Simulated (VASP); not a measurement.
Calculation: PBEsol GGA, VASP's PBE PAW potentials (set 64) (plane waves; VASP 6.6.1).

VASP input:

**POSCAR**
```
SnTe
1
    0.0000000000     3.1425261074     3.1425261074
    3.1425261074     0.0000000000     3.1425261074
    3.1425261074     3.1425261074     0.0000000000
Sn Te
1 1
Direct
  0.0000000000   0.0000000000   0.0000000000
  0.5000000000   0.5000000000   0.5000000000
```

**KPOINTS**
```
k-points along high-symmetry lines
15
Line-mode
Reciprocal
  0.000000   0.000000   0.000000 ! GAMMA
  0.500000   0.000000   0.500000 ! X

  0.500000   0.000000   0.500000 ! X
  0.625000   0.250000   0.625000 ! U

  0.375000   0.375000   0.750000 ! K
  0.000000   0.000000   0.000000 ! GAMMA

  0.000000   0.000000   0.000000 ! GAMMA
  0.500000   0.500000   0.500000 ! L

  0.500000   0.500000   0.500000 ! L
  0.500000   0.250000   0.750000 ! W

  0.500000   0.250000   0.750000 ! W
  0.500000   0.000000   0.500000 ! X
```

### INCAR
```
SYSTEM = SnTe
PREC = Accurate; ENCUT = 520; LREAL = .FALSE.
LASPH = .TRUE.; ICHARG = 11
EDIFF = 1E-7; NELM = 100; ALGO = Normal
LMAXMIX = 4
ISMEAR = 0; SIGMA = 0.05
GGA = PS
LWAVE = .FALSE.; LCHARG = .FALSE.; LORBIT = 11
```

POTCAR, in this order: Sn_d Te (PBE.64 set). Program: vasp_std. Read from the step before: CHGCAR.

Output

**OUTCAR**
```
 ion  position               nearest neighbor table
   1  0.000  0.000  0.000-   2 3.14   2 3.14   2 3.14   2 3.14   2 3.14   2 3.14
   2  0.500  0.500  0.500-   1 3.14   1 3.14   1 3.14   1 3.14   1 3.14   1 3.14
  LATTYP: Found a face centered cubic cell.
 ALAT       =     6.2850522148
 Subroutine PRICEL returns:
 Original cell was already a primitive cell.
 Subroutine GETGRP returns: Found 48 space group operations
The static configuration has the point symmetry O_h .
The dynamic configuration has the point symmetry O_h .
 Subroutine INISYM returns: Found 48 space group operations
   k-points           NKPTS =     90   k-points in BZ     NKDIM =     90   number of bands    NBANDS=     14
   number of dos      NEDOS =    301   number of ions     NIONS =      2
   total plane-waves  NPLWV =  46656
   dimension x,y,z NGX =    36 NGY =   36 NGZ =   36
   dimension x,y,z NGXF=    72 NGYF=   72 NGZF=   72
   ions per type =               1   1
   PREC   = accura    normal or accurate (medium, high low for compatibility)
   ISTART =      0    job   : 0-new  1-cont  2-samecut
   ICHARG =     11    charge: 1-file 2-atom 10-const
   ISPIN  =      1    spin polarized calculation?
   LNONCOLLINEAR =      F non collinear calculations
   LSORBIT =      F    spin-orbit coupling
   INIWAV =      1    electr: 0-lowe 1-rand  2-diag
   ENCUT  =  520.0 eV  38.22 Ry    6.18 a.u.   8.26  8.26  8.26*2*pi/ulx,y,z
   NELM   =    100;   NELMIN=  2; NELMDL= -5     # of ELM steps
   EDIFF  = 0.1E-06   stopping-criterion for ELM
   LREAL  =      F    real-space projection
   NLSPLINE    = F    spline interpolate recip. space projectors
   LMAXMIX     =    4 max onsite mixed and CHGCAR
   VOSKOWN=      0    Vosko Wilk Nusair interpolation
   EDIFFG = 0.1E-05   stopping-criterion for IOM
   NSW    =      0    number of steps for IOM
   NBLOCK =      1;   KBLOCK =      1    inner block; outer block
   IBRION =     -1    ionic relax: 0-MD 1-quasi-New 2-CG
   NFREE  =      0    steps in history (QN), initial steepest desc. (CG)
   ISIF   =      2    stress and relaxation
   ISYM   =      2    0-nonsym 1-usesym 2-fastsym
   TEIN   =    0.0    initial temperature
   TEBEG  =    0.0;   TEEND  =   0.0 temperature during run
...
```

**OSZICAR**
```
       N       E                     dE             d eps       ncg     rms          rms(c)
DAV:   1     0.122254659182E+03    0.12225E+03   -0.98321E+03  2538   0.165E+03
DAV:   2     0.189458086338E+01   -0.12036E+03   -0.11820E+03  2646   0.367E+02
DAV:   3    -0.830243165907E+01   -0.10197E+02   -0.99295E+01  3282   0.974E+01
DAV:   4    -0.856285631099E+01   -0.26042E+00   -0.26009E+00  3068   0.171E+01
DAV:   5    -0.857351462058E+01   -0.10658E-01   -0.10658E-01  3618   0.320E+00
DAV:   6    -0.857379580600E+01   -0.28119E-03   -0.28118E-03  3320   0.412E-01
DAV:   7    -0.857379962317E+01   -0.38172E-05   -0.38169E-05  3626   0.519E-02
DAV:   8    -0.857379967224E+01   -0.49064E-07   -0.49820E-07  3188   0.575E-03
   1 F= -.85737997E+01 E0= -.85735758E+01  d E =-.447790E-03
```

File OUTCAR:
```
 val. band max:        6.8467129196   @ k =   0.5000   0.5000   0.5000

 cond. band min:       6.9287474866   @ k =   0.5000   0.4821   0.5179



 k-point     1 :       0.0000    0.0000    0.0000
  band No.  band energies     occupation
      1     -14.8878      2.00000
      2     -14.8878      2.00000
      3     -14.8803      2.00000
      4     -14.8803      2.00000
      5     -14.8803      2.00000
      6      -5.9756      2.00000
      7       2.2217      2.00000
      8       4.7499      2.00000
      9       4.7499      2.00000
     10       4.7499      2.00000
     11      10.2515      0.00000
     12      10.2515      0.00000
     13      10.2515      0.00000
     14      11.6049      0.00000

 k-point     2 :       0.0357    0.0000    0.0357
  band No.  band energies     occupation
      1     -14.8880      2.00000
      2     -14.8877      2.00000
      3     -14.8803      2.00000
      4     -14.8801      2.00000
      5     -14.8801      2.00000
      6      -5.9609      2.00000
      7       2.1274      2.00000
      8       4.7217      2.00000
      9       4.7217      2.00000
     10       4.8813      2.00000
     11       9.9851      0.00000
     12      10.2513      0.00000
     13      10.2513      0.00000
     14      11.5005      0.00000

 k-point     3 :       0.0714    0.0000    0.0714
  band No.  band energies     occupation
      1     -14.8885      2.00000
      2     -14.8875      2.00000
      3     -14.8805      2.00000
      4     -14.8798      2.00000
      5     -14.8798      2.00000
      6      -5.9170      2.00000
      7       1.8921      2.00000
      8       4.6405      2.00000
      9       4.6405      2.00000
     10       5.2225      2.00000
     11       9.3620      0.00000
     12      10.2600      0.00000
     13      10.2600      0.00000
     14      11.2497      0.00000

 k-point     4 :       0.1071    0.0000    0.1071
  band No.  band energies     occupation
      1     -14.8895      2.00000
...
```

The density is held fixed in this step, so its total energy and stress have no physical meaning. Unless said otherwise, spin-orbit coupling is left out, though it shifts the bands of the heavy elements here.

The compound is SnTe in the rock salt structure, which distorts at low temperature. It was relaxed first.
